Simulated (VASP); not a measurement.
Set up this calculation in VASP 6.6.1, as the native input.

- Task: single point
- Functional: PBE
- Dispersion: D3(BJ)
- Potentials or basis: VASP PAW PBE potentials, release 64 (W_sv, S, Te)
- Cutoff: 520 eV
- k mesh: 9 × 9 × 1
- Occupations: gaussian, width 0.05 eV
- Spin: no spin polarisation
- Dipole correction: yes
- Further INCAR settings: ALGO = Normal; EDIFF = 1e-06; NBANDS = 35

The structure of TeWS lies in POSCAR:

```
TeWS
1.0
    3.3296719274      0.0000000000      0.0000000000
   -1.6648359637      2.8835804754      0.0000000000
    0.0000000000      0.0000000000     24.3129140307
W S Te
2 2 2
Direct
    0.0000000000      0.0000000000      0.2640031872
    1.0000000000      2.0000000000      0.5599963785
    0.3333333333      0.6666666667      0.3251957789
    0.6666666667      1.3333333333      0.6211889703
    0.3333333333      0.6666666667      0.1850868223
    0.6666666667      1.3333333333      0.4810800137
```

The cell was built by a generator and needn't be a form met in nature.

The cell isn't the ideal one: upper layer slid by (2/6, 4/6) of the cell.

These files were run (other wordings do the same):

INCAR

```
PREC = Accurate
ENCUT = 520
EDIFF = 1E-6
ISMEAR = 0
SIGMA = 0.05
LREAL = F
LASPH = T
NELM = 60
ALGO = Normal
ISIF = 2
LWAVE = F
LCHARG = F
LDIPOL = T
IDIPOL = 3
DIPOL = 0.5 0.5 0.406
GGA = PE
IVDW = 12
NBANDS = 35
```

KPOINTS

```
regular mesh
0
Gamma
  9 9 1
```

Potentials or basis: VASP PAW PBE potentials, release 64 (W_sv, S, Te).

The run is started by

```sh
$ cat potpaw_PBE.64/W_sv/POTCAR potpaw_PBE.64/S/POTCAR potpaw_PBE.64/Te/POTCAR > POTCAR
$ mpirun -np 1 vasp_std > vasp.out
```

It gave:

```yaml
Largest_force: 0.121 eV/Å
Band_gap_on_the_k_mesh: 0.19 eV, indirect (least direct gap 0.44 eV)
Dispersion_energy_per_atom: -0.396 eV
```

Caveat: spin-orbit coupling is left out, which moves the levels of the heavy elements.

Wall time 2.3 min on 1 thread of Intel(R) Xeon(R) 6975P-C (Granite Rapids) (shared host), peak memory 0.41 GiB.
